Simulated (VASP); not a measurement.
Collinear spin orders of CoF2 (space group P4_2/mnm), each at the geometry relaxed in the ferromagnetic state (one order's cell is shown).

Data:

```
CoF2
1.0
    4.74573     0.00000     0.00000
    0.00000     4.74573     0.00000
    0.00000     0.00000     3.21651
Co F
2 4
Cartesian
  0.00000   0.00000   0.00000
  2.37286   2.37286   1.60826
  1.44592   1.44592   0.00000
  3.29981   3.29981   3.21651
  0.92694   3.81878   1.60826
  3.81878   0.92694   1.60826
```

Computed with PBE GGA + U (Dudarev), VASP's PBE PAW potentials (set 64) (plane waves; VASP 6.6.1). Run with 520 eV cut-off, 6×6×8 Γ-centred mesh, Gaussian smearing of 0.050 eV, potentials Co F, U − J: Co 3.32 eV.

The run has a spin-polarised start.

Problem. Which of these orders lies lowest, and by how much: moments of sites 2 reversed; ferromagnetic?

Solution. The order «moments of sites 2 reversed» lies lowest, by 5.4 meV/atom.
```tsv
order	energy over the lowest (meV/atom)	largest site moment (μB)
moments of sites 2 reversed	0.0	2.79
ferromagnetic	5.4	2.81
```

The structure comes from a computed database's CoF2 entry (P4_2/mnm); how it stands against other phases isn't given here. It was relaxed first, which changed the volume by +5 %.
